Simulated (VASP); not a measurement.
Computed with r2SCAN meta-GGA, VASP's PBE PAW potentials (set 64) (plane waves; VASP 6.6.1).

Input for VASP

KPOINTS:
```
Automatic mesh
0
Gamma
6 6 3
0 0 0
```

File POSCAR:
```
MnBr2
1
    3.7921914406     0.0000000000    -0.0000000000
   -1.8960957203     3.2841340591     0.0000000000
    0.0000000000     0.0000000000     6.4468396928
Mn Br
1 2
Direct
  0.0000000000   0.0000000000   0.0000000000
  0.3333330000   0.6666670000   0.2322785707
  0.6666670000   0.3333330000   0.7677214293
```

### INCAR
```
ALGO=Normal
EDIFF=1E-6
EDIFFG=-0.02
ENCUT=400
IBRION=2
ISIF=3
ISMEAR=0
ISPIN=2
LASPH=.TRUE.
LCHARG=.FALSE.
LMAXMIX=4
LMIXTAU=.TRUE.
LORBIT=10
LREAL=.FALSE.
LWAVE=.FALSE.
METAGGA=R2SCAN
NELM=100
NSW=60
PREC=Accurate
SIGMA=0.05
SYSTEM=MnBr2
```

POTCAR, in this order: Mn_pv Br (PBE.64 set). Program: vasp_std. The INCAR's line for the spin-polarised start is left out here.

The resulting files:

File OSZICAR:
```
       N       E                     dE             d eps       ncg     rms          rms(c)
DAV:   1     0.139938888778E+03    0.13994E+03   -0.12760E+04  1564   0.108E+03
DAV:   2    -0.372928955213E+02   -0.17723E+03   -0.16986E+03  1486   0.289E+02
DAV:   3    -0.504133131957E+02   -0.13120E+02   -0.12980E+02  1465   0.816E+01
DAV:   4    -0.506252865617E+02   -0.21197E+00   -0.21173E+00  1486   0.111E+01
DAV:   5    -0.506283793162E+02   -0.30928E-02   -0.30923E-02  1511   0.146E+00    0.104E+01
DAV:   6    -0.472170349902E+02    0.34113E+01   -0.86867E+00  1508   0.357E+01    0.109E+01
DAV:   7    -0.453085494040E+02    0.19085E+01   -0.87804E-01  1331   0.904E+00    0.733E+00
DAV:   8    -0.445974664807E+02    0.71108E+00   -0.24003E-01  1346   0.597E+00    0.397E+00
DAV:   9    -0.449681209026E+02   -0.37065E+00   -0.34561E-01  1304   0.587E+00    0.104E+00
DAV:  10    -0.449946962889E+02   -0.26575E-01   -0.32371E-02  1429   0.221E+00    0.280E-01
DAV:  11    -0.450389521441E+02   -0.44256E-01   -0.21108E-02  1322   0.130E+00    0.161E-01
DAV:  12    -0.450406449483E+02   -0.16928E-02   -0.13036E-03  1409   0.434E-01    0.102E-01
DAV:  13    -0.450406981564E+02   -0.53208E-04   -0.46099E-04  1373   0.168E-01    0.401E-02
DAV:  14    -0.450408458527E+02   -0.14770E-03   -0.11841E-04  1359   0.964E-02    0.216E-02
DAV:  15    -0.450408636438E+02   -0.17791E-04   -0.10088E-05  1418   0.341E-02    0.149E-02
DAV:  16    -0.450408643605E+02   -0.71669E-06   -0.12033E-05  1331   0.249E-02    0.100E-02
DAV:  17    -0.450408587308E+02    0.56296E-05   -0.21374E-06  1073   0.177E-02    0.209E-03
DAV:  18    -0.450408586104E+02    0.12038E-06   -0.23579E-07   721   0.480E-03
   1 F= -.45040859E+02 E0= -.45040859E+02  d E =-.450409E+02  mag=     5.0000
       N       E                     dE             d eps       ncg     rms          rms(c)
DAV:   1    -0.456220590440E+02   -0.58120E+00   -0.13481E+01  1406   0.468E+01    0.768E+00
DAV:   2    -0.450664018140E+02    0.55566E+00   -0.16772E+00  1382   0.201E+01    0.699E+00
DAV:   3    -0.450852778356E+02   -0.18876E-01   -0.13412E-01  1330   0.303E+00    0.190E+00
DAV:   4    -0.450658360266E+02    0.19442E-01   -0.39319E-02  1367   0.138E+00    0.103E+00
DAV:   5    -0.450602674775E+02    0.55685E-02   -0.17163E-02  1334   0.816E-01    0.375E-01
DAV:   6    -0.450605891466E+02   -0.32167E-03   -0.23293E-03  1352   0.611E-01    0.287E-01
DAV:   7    -0.450606011391E+02   -0.11993E-04   -0.72175E-04  1379   0.246E-01    0.479E-02
DAV:   8    -0.450606606512E+02   -0.59512E-04   -0.53113E-05  1353   0.728E-02    0.192E-02
DAV:   9    -0.450606621211E+02   -0.14699E-05   -0.10080E-05  1415   0.298E-02    0.116E-02
DAV:  10    -0.450606660243E+02   -0.39033E-05   -0.21179E-06   957   0.129E-02    0.454E-03
DAV:  11    -0.450606661737E+02   -0.14938E-06   -0.50988E-07   817   0.736E-03
   2 F= -.45060666E+02 E0= -.45060666E+02  d E =-.198076E-01  mag=     5.0000
       N       E                     dE             d eps       ncg     rms          rms(c)
DAV:   1    -0.450946997604E+02   -0.34034E-01   -0.74484E-01  1400   0.108E+01    0.175E+00
DAV:   2    -0.450626748024E+02    0.32025E-01   -0.86229E-02  1394   0.446E+00    0.145E+00
DAV:   3    -0.450639853527E+02   -0.13106E-02   -0.87070E-03  1360   0.819E-01    0.406E-01
DAV:   4    -0.450629765063E+02    0.10088E-02   -0.19691E-03  1364   0.312E-01    0.230E-01
DAV:   5    -0.450626185554E+02    0.35795E-03   -0.90941E-04  1325   0.188E-01    0.766E-02
DAV:   6    -0.450626570360E+02   -0.38481E-04   -0.15272E-04  1355   0.155E-01    0.648E-02
DAV:   7    -0.450626354532E+02    0.21583E-04   -0.46674E-05  1397   0.710E-02    0.122E-02
DAV:   8    -0.450626392642E+02   -0.38110E-05   -0.28269E-06  1118   0.151E-02    0.422E-03
DAV:   9    -0.450626387724E+02    0.49187E-06   -0.39231E-07   808   0.622E-03
   3 F= -.45062639E+02 E0= -.45062639E+02  d E =-.217802E-01  mag=     5.0000
       N       E                     dE             d eps       ncg     rms          rms(c)
DAV:   1    -0.450627691135E+02   -0.12985E-03   -0.30273E-03  1409   0.694E-01    0.112E-01
DAV:   2    -0.450626383353E+02    0.13078E-03   -0.35226E-04  1394   0.292E-01    0.949E-02
DAV:   3    -0.450626358045E+02    0.25308E-05   -0.34390E-05  1354   0.513E-02    0.267E-02
DAV:   4    -0.450626292941E+02    0.65104E-05   -0.81165E-06  1361   0.201E-02    0.150E-02
DAV:   5    -0.450626327481E+02   -0.34539E-05   -0.38529E-06  1320   0.122E-02    0.496E-03
DAV:   6    -0.450626309571E+02    0.17910E-05   -0.60860E-07   667   0.100E-02    0.426E-03
DAV:   7    -0.450626325301E+02   -0.15729E-05   -0.22354E-07   661   0.449E-03    0.932E-04
DAV:   8    -0.450626324908E+02    0.39301E-07   -0.24667E-08   655   0.137E-03
   4 F= -.45062632E+02 E0= -.45062632E+02  d E =-.217739E-01  mag=     5.0000
       N       E                     dE             d eps       ncg     rms          rms(c)
DAV:   1    -0.450652271880E+02   -0.25947E-02   -0.10116E-01  1355   0.247E+00    0.312E-01
DAV:   2    -0.450637140696E+02    0.15131E-02   -0.23973E-03  1385   0.457E-01    0.184E-01
DAV:   3    -0.450634901897E+02    0.22388E-03   -0.81837E-04  1455   0.282E-01    0.974E-02
DAV:   4    -0.450634380901E+02    0.52100E-04   -0.17284E-04  1562   0.101E-01    0.361E-02
DAV:   5    -0.450634441739E+02   -0.60838E-05   -0.12661E-05  1391   0.323E-02    0.246E-02
DAV:   6    -0.450634464473E+02   -0.22734E-05   -0.53977E-06  1394   0.168E-02    0.118E-02
DAV:   7    -0.450634465216E+02   -0.74241E-07   -0.93967E-07   809   0.763E-03
   5 F= -.45063447E+02 E0= -.45063447E+02  d E =-.814031E-03  mag=     5.0000
       N       E                     dE             d eps       ncg     rms          rms(c)
DAV:   1    -0.450705431036E+02   -0.70967E-02   -0.36958E-01  1355   0.471E+00    0.594E-01
DAV:   2    -0.450651047772E+02    0.54383E-02   -0.87523E-03  1385   0.874E-01    0.352E-01
DAV:   3    -0.450641839199E+02    0.92086E-03   -0.30139E-03  1461   0.536E-01    0.187E-01
DAV:   4    -0.450640281687E+02    0.15575E-03   -0.63218E-04  1557   0.194E-01    0.691E-02
DAV:   5    -0.450640357463E+02   -0.75776E-05   -0.45694E-05  1369   0.614E-02    0.468E-02
DAV:   6    -0.450640441816E+02   -0.84353E-05   -0.20507E-05  1443   0.327E-02    0.224E-02
DAV:   7    -0.450640452515E+02   -0.10699E-05   -0.37895E-06  1334   0.147E-02    0.796E-03
DAV:   8    -0.450640460380E+02   -0.78650E-06   -0.49677E-07   826   0.712E-03
   6 F= -.45064046E+02 E0= -.45064046E+02  d E =-.141355E-02  mag=     5.0000
```

File OUTCAR:
```
------------------------ aborting loop because EDIFF is reached ----------------------------------------
  FORCE on cell =-STRESS in cart. coord.  units (eV):
  Direction    XX          YY          ZZ          XY          YZ          ZX
  --------------------------------------------------------------------------------------
  Total       -0.0193924     -0.0193924     -0.0276453      0.0000000      0.0000000     -0.0000000
  in kB       -0.3720975     -0.3720975     -0.5304529      0.0000000      0.0000000     -0.0000000
  external PRESSURE =      -0.4248826 kB  Pullay stress =       0.0000000 kB
  volume of cell :       83.50
      direct lattice vectors                 reciprocal lattice vectors
     3.865473121 -0.000000000 -0.000000000     0.258700544  0.149360832 -0.000000000
    -1.932736560  3.347597852  0.000000000     0.000000000  0.298721664 -0.000000000
    -0.000000000  0.000000000  6.452807987     0.000000000 -0.000000000  0.154971293
 POSITION                                       TOTAL-FORCE (eV/Angst)
 -----------------------------------------------------------------------------------
      0.00000      0.00000     -0.00000        -0.000000     -0.000000      0.000000
     -0.00000      2.23173      1.50594         0.000000      0.000000      0.017455
      1.93274      1.11586      4.94687        -0.000000     -0.000000     -0.017455
 -----------------------------------------------------------------------------------
    total drift:                               -0.000000      0.000000      0.000000
  FREE ENERGIE OF THE ION-ELECTRON SYSTEM (eV)
  ---------------------------------------------------
  free  energy   TOTEN  =       -45.0640460380 eV

  energy  without entropy=      -45.0640460380  energy(sigma->0) =      -45.06404604

 total charge

# of ion       s       p       d       tot
------------------------------------------
    1        0.200   6.140   4.896  11.236
    2        1.606   3.303   0.017   4.926
    3        1.606   3.303   0.017   4.926
--------------------------------------------------
tot          3.411  12.745   4.931  21.087

 magnetization (x)

# of ion       s       p       d       tot
------------------------------------------
    1        0.034   0.024   4.465   4.523
    2        0.009   0.070   0.005   0.084
    3        0.009   0.070   0.005   0.084
--------------------------------------------------
tot          0.051   0.164   4.476   4.691

 reached required accuracy - stopping structural energy minimisation
```
(Selected blocks of OUTCAR.)

**CONTCAR**
```
MnBr2
   1.00000000000000
     3.8654731209999733   -0.0000000000000000   -0.0000000000000000
    -1.9327365604999867    3.3475978521980556    0.0000000000000000
    -0.0000000000000000    0.0000000000000000    6.4528079866371879
  Mn              Br
     1     2
Direct
     0.0000000000000000    0.0000000000000000    0.0000000000000000
     0.3333330000000032    0.6666669999999968    0.2333773542703582
     0.6666669999999968    0.3333330000000032    0.7666226457296417
```

Energy and stress use the plane-wave basis of the starting cell. The run has a spin-polarised start. Other spin orders were not tried in this run.

The structure comes from a computed database's MnBr2 entry (P-3m1); how it stands against other phases isn't given here. This run relaxes it. Symmetry was kept, so distortions that lower it aren't found. The start is the result of an earlier pass.
